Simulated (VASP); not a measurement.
Calculation: PBE GGA, VASP's PBE PAW potentials (set 64) (plane waves; VASP).

Input for VASP

INCAR:
```
SYSTEM = SnTe(110) slab
PREC = Normal
ENCUT = 400
EDIFF = 1E-6
NELM = 100
ALGO = Normal
LREAL = .FALSE.
LASPH = .TRUE.
ISMEAR = 0
SIGMA = 0.05
GGA = PE
LMAXMIX = 4
LWAVE = .FALSE.
LCHARG = .FALSE.
NELMIN = 4
LDIPOL = .TRUE.
IDIPOL = 3
DIPOL = 0.5 0.5 0.5
LVHAR = .TRUE.
LORBIT = 11
```

File KPOINTS:
```
Automatic mesh
0
Gamma
5 3 1
0 0 0
```

### POSCAR
```
SnTe(110) slab
1
    4.5295509388     0.0000000000     0.0000000000
    0.0000000000     6.4057521643     0.0000000000
    0.0000000000     0.0000000000    33.3217284481
Sn Te
8 8
Direct
  0.0000000000   0.0000000000   0.2663440483
  0.5000000000   0.5000000000   0.3210002330
  0.0000000000   0.0000000000   0.4031859616
  0.5000000000   0.5000000000   0.4591301568
  0.0000000000   0.0000000000   0.5408698432
  0.5000000000   0.5000000000   0.5968140384
  0.0000000000   0.0000000000   0.6789997670
  0.5000000000   0.5000000000   0.7336559517
  0.5000000000   0.0000000000   0.3287479747
  0.0000000000   0.5000000000   0.2594195538
  0.5000000000   0.0000000000   0.4662173523
  0.0000000000   0.5000000000   0.3977441397
  0.5000000000   0.0000000000   0.6022558603
  0.0000000000   0.5000000000   0.5337826477
  0.5000000000   0.0000000000   0.7405804462
  0.0000000000   0.5000000000   0.6712520253
```

POTCAR, in this order: Sn_d Te (PBE.64 set). Program: vasp_std. Read from the step before: WAVECAR.

The resulting files:

OSZICAR:
```
       N       E                     dE             d eps       ncg     rms          rms(c)
DAV:   1    -0.599030652020E+02   -0.59903E+02   -0.98484E-05  1392   0.532E-02    0.234E-02
DAV:   2    -0.599030145130E+02    0.50689E-04   -0.82262E-05  1472   0.649E-02    0.148E-02
DAV:   3    -0.599030057542E+02    0.87587E-05   -0.14502E-05  1104   0.207E-02    0.670E-03
DAV:   4    -0.599030055615E+02    0.19272E-06   -0.67119E-06  1088   0.627E-03
   1 F= -.59903006E+02 E0= -.59903006E+02  d E =-.302884E-14
```

File OUTCAR:
```
------------------------ aborting loop because EDIFF is reached ----------------------------------------
  FORCE on cell =-STRESS in cart. coord.  units (eV):
  Direction    XX          YY          ZZ          XY          YZ          ZX
  --------------------------------------------------------------------------------------
  Total       -1.0408899     -3.1209511      0.6403561      0.0000000      0.0000000      0.0000000
  in kB       -1.7248946     -5.1718361      1.0611563      0.0000000      0.0000000      0.0000000
  external PRESSURE =      -1.9451915 kB  Pullay stress =       0.0000000 kB
  volume of cell :      966.84
      direct lattice vectors                 reciprocal lattice vectors
     4.529550939  0.000000000  0.000000000     0.220772437  0.000000000  0.000000000
     0.000000000  6.405752164  0.000000000     0.000000000  0.156109692  0.000000000
     0.000000000  0.000000000 33.321728448     0.000000000  0.000000000  0.030010448
 POSITION                                       TOTAL-FORCE (eV/Angst)
 -----------------------------------------------------------------------------------
      0.00000      0.00000      8.87504         0.000000      0.000000      0.189011
      2.26478      3.20288     10.69628         0.000000      0.000000     -0.120079
      0.00000      0.00000     13.43485         0.000000      0.000000      0.070430
      2.26478      3.20288     15.29901         0.000000      0.000000      0.106461
      0.00000      0.00000     18.02272         0.000000      0.000000     -0.106461
      2.26478      3.20288     19.88688         0.000000      0.000000     -0.070430
      0.00000      0.00000     22.62545         0.000000      0.000000      0.120079
      2.26478      3.20288     24.44668         0.000000      0.000000     -0.189011
      2.26478      0.00000     10.95445         0.000000      0.000000     -0.241625
      0.00000      3.20288      8.64431         0.000000      0.000000      0.042827
      2.26478      0.00000     15.53517         0.000000      0.000000     -0.036349
      0.00000      3.20288     13.25352         0.000000      0.000000     -0.130533
      2.26478      0.00000     20.06821         0.000000      0.000000      0.130533
      0.00000      3.20288     17.78656         0.000000      0.000000      0.036349
      2.26478      0.00000     24.67742         0.000000      0.000000     -0.042827
      0.00000      3.20288     22.36728         0.000000      0.000000      0.241625
 -----------------------------------------------------------------------------------
    total drift:                                0.000000     -0.000000      0.000000
  FREE ENERGIE OF THE ION-ELECTRON SYSTEM (eV)
  ---------------------------------------------------
  free  energy   TOTEN  =       -59.9030055615 eV

  energy  without entropy=      -59.9030055615  energy(sigma->0) =      -59.90300556

 total charge

# of ion       s       p       d       tot
------------------------------------------
    1        1.360   0.723   9.960  12.044
    2        1.368   0.724   9.976  12.069
    3        1.366   0.717   9.975  12.058
    4        1.368   0.725   9.977  12.071
    5        1.368   0.725   9.977  12.071
    6        1.366   0.717   9.975  12.058
    7        1.368   0.724   9.976  12.069
    8        1.360   0.723   9.960  12.044
    9        1.381   1.951   0.026   3.358
   10        1.388   1.953   0.018   3.359
   11        1.383   1.956   0.025   3.364
   12        1.386   1.958   0.025   3.369
   13        1.386   1.958   0.025   3.369
   14        1.383   1.956   0.025   3.364
   15        1.388   1.953   0.018   3.359
   16        1.381   1.951   0.026   3.358
--------------------------------------------------
tot         22.003  21.415  79.966 123.384
```
(Selected blocks of OUTCAR.)

OUTCAR:
```
 val. band max:        1.0724535641   @ k =   0.0000   0.3333   0.0000

 cond. band min:       1.6944171592   @ k =   0.0000   0.3333   0.0000


 Fermi energy:         1.3364163052

 k-point     1 :       0.0000    0.0000    0.0000
  band No.  band energies     occupation
      1     -20.4681      2.00000
      2     -20.4681      2.00000
      3     -20.4644      2.00000
      4     -20.4644      2.00000
      5     -20.4265      2.00000
      6     -20.4265      2.00000
      7     -20.4180      2.00000
      8     -20.4180      2.00000
      9     -20.4148      2.00000
     10     -20.4148      2.00000
     11     -20.3702      2.00000
     12     -20.3702      2.00000
     13     -20.3692      2.00000
     14     -20.3692      2.00000
     15     -20.3595      2.00000
     16     -20.3594      2.00000
     17     -20.3564      2.00000
     18     -20.3564      2.00000
     19     -20.3520      2.00000
     20     -20.3520      2.00000
     21     -20.2627      2.00000
     22     -20.2593      2.00000
     23     -20.2577      2.00000
     24     -20.2565      2.00000
     25     -20.2497      2.00000
     26     -20.2494      2.00000
     27     -20.2486      2.00000
     28     -20.2480      2.00000
     29     -20.2465      2.00000
     30     -20.2462      2.00000
     31     -20.1168      2.00000
     32     -20.1168      2.00000
     33     -20.0987      2.00000
     34     -20.0987      2.00000
     35     -20.0960      2.00000
     36     -20.0960      2.00000
     37     -20.0841      2.00000
     38     -20.0841      2.00000
     39     -20.0775      2.00000
     40     -20.0775      2.00000
     41     -10.8100      2.00000
     42     -10.6233      2.00000
     43     -10.3510      2.00000
     44     -10.0755      2.00000
     45      -9.5160      2.00000
     46      -9.4570      2.00000
     47      -9.2875      2.00000
     48      -9.2801      2.00000
     49      -5.8804      2.00000
     50      -5.6612      2.00000
     51      -5.3708      2.00000
...
```

This is a static run, converged in its electronic steps, on a slab that is not fully relaxed: forces of up to 0.24 eV/Å remain. The band edges printed are the extremes on the coarse 5×3×1 mesh only. It misses the zone-boundary points onto which bulk L projects, where rock-salt SnTe has its smallest gap, so the slab's true gap can be much smaller.  Unless said otherwise, spin-orbit coupling is left out, though it shifts the bands of the heavy elements here.

The cell is a thin slab with vacuum, built from SnTe (rock salt, which distorts at low temperature): (110) face.
